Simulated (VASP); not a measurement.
Method: PBE GGA, VASP's PBE PAW potentials (set 64) (plane waves; VASP).

Input for VASP

### INCAR
```
SYSTEM = Be2C
PREC = Accurate
ENCUT = 520
EDIFF = 1E-6
NELM = 100
ALGO = Normal
LREAL = .FALSE.
LASPH = .TRUE.
ISMEAR = 0
SIGMA = 0.05
GGA = PE
LWAVE = .FALSE.
LCHARG = .FALSE.
ISIF = 2
```

**KPOINTS**
```
Automatic mesh
0
Gamma
8 8 8
0 0 0
```

POSCAR:
```
Be2C
1
    0.0000000000     2.2134000000     2.2134000000
    2.2134000000     0.0000000000     2.2134000000
    2.2134000000     2.2134000000     0.0000000000
Be C
2 1
Direct
  0.2500000000   0.2500000000   0.2500000000
  0.7500000000   0.7500000000   0.7500000000
  0.0000000000   0.0000000000   0.0000000000
```

POTCAR, in this order: Be C (PBE.64 set). Program: vasp_std.

The resulting files:

OSZICAR:
```
       N       E                     dE             d eps       ncg     rms          rms(c)
DAV:   1     0.549939543690E+01    0.54994E+01   -0.42088E+03   464   0.929E+02
DAV:   2    -0.180189186402E+02   -0.23518E+02   -0.22533E+02   752   0.127E+02
DAV:   3    -0.184351418568E+02   -0.41622E+00   -0.41622E+00   544   0.180E+01
DAV:   4    -0.184367154220E+02   -0.15736E-02   -0.15736E-02   752   0.123E+00
DAV:   5    -0.184367169563E+02   -0.15343E-05   -0.15343E-05   560   0.271E-02    0.515E+00
DAV:   6    -0.174538158272E+02    0.98290E+00   -0.42569E+00   520   0.113E+01    0.201E+00
DAV:   7    -0.174108300435E+02    0.42986E-01   -0.11528E-01   632   0.282E+00    0.120E+00
DAV:   8    -0.174025086466E+02    0.83214E-02   -0.91635E-03   472   0.138E+00    0.153E-01
DAV:   9    -0.174025438756E+02   -0.35229E-04   -0.54352E-05   760   0.715E-02    0.122E-01
DAV:  10    -0.174026001677E+02   -0.56292E-04   -0.17588E-04   552   0.109E-01    0.142E-02
DAV:  11    -0.174025948532E+02    0.53145E-05   -0.52520E-05   536   0.403E-02    0.311E-03
DAV:  12    -0.174025947349E+02    0.11832E-06   -0.14681E-06   448   0.113E-02
   1 F= -.17402595E+02 E0= -.17402595E+02  d E =-.430049E-18
```

**OUTCAR**
```
------------------------ aborting loop because EDIFF is reached ----------------------------------------
  FORCE on cell =-STRESS in cart. coord.  units (eV):
  Direction    XX          YY          ZZ          XY          YZ          ZX
  --------------------------------------------------------------------------------------
  Total       -1.5908080     -1.5908080     -1.5908080     -0.0000000      0.0000000     -0.0000000
  in kB     -117.5218567   -117.5218567   -117.5218567     -0.0000000      0.0000000     -0.0000000
  external PRESSURE =    -117.5218567 kB  Pullay stress =       0.0000000 kB
  volume of cell :       21.69
      direct lattice vectors                 reciprocal lattice vectors
     0.000000000  2.213400000  2.213400000    -0.225896810  0.225896810  0.225896810
     2.213400000  0.000000000  2.213400000     0.225896810 -0.225896810  0.225896810
     2.213400000  2.213400000  0.000000000     0.225896810  0.225896810 -0.225896810
  FREE ENERGIE OF THE ION-ELECTRON SYSTEM (eV)
  ---------------------------------------------------
  free  energy   TOTEN  =       -17.4025947349 eV

  energy  without entropy=      -17.4025947349  energy(sigma->0) =      -17.40259473
```
(Selected blocks of OUTCAR.)

The compound is Be2C in the antifluorite structure. The cell was not relaxed at this level.
